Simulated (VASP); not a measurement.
Data:

```
CELL_PARAMETERS angstrom
      1.66077    -2.87653     0.00000
      1.66077     2.87653     0.00000
      0.00000     0.00000    13.61744
ATOMIC_POSITIONS crystal
  Mo 0.33333 0.66667 0.25000
  Mo 0.66667 0.33333 0.75000
  Se 0.33333 0.66667 0.87160
  Se 0.66667 0.33333 0.37160
  Se 0.66667 0.33333 0.12840
  Se 0.33333 0.66667 0.62840
```

These are r2SCAN meta-GGA, VASP's PBE PAW potentials (set 64) (plane waves; VASP) values and carry that method's errors. Numerical set-up: 520 eV cut-off, 9×9×2 Γ-centred mesh, tetrahedra with Blöchl corrections, potentials Mo_sv Se.

The cores are frozen, which limits the accuracy of field gradients.

Q: Give the principal components of the electric field gradient (V/Å²) and the asymmetry η at each nucleus.

A: 
```tsv
atom	Vxx	Vyy	Vzz	η
Mo1	38.0	38.0	-76.1	0.00
Mo2	38.0	38.0	-76.1	0.00
Se3	52.8	52.8	-105.7	0.00
Se4	52.8	52.8	-105.7	0.00
Se5	52.8	52.8	-105.7	0.00
Se6	52.8	52.8	-105.7	0.00
```

The compound is MoSe2 in the 2H layered structure. It was relaxed first, which changed the volume by +7 %.
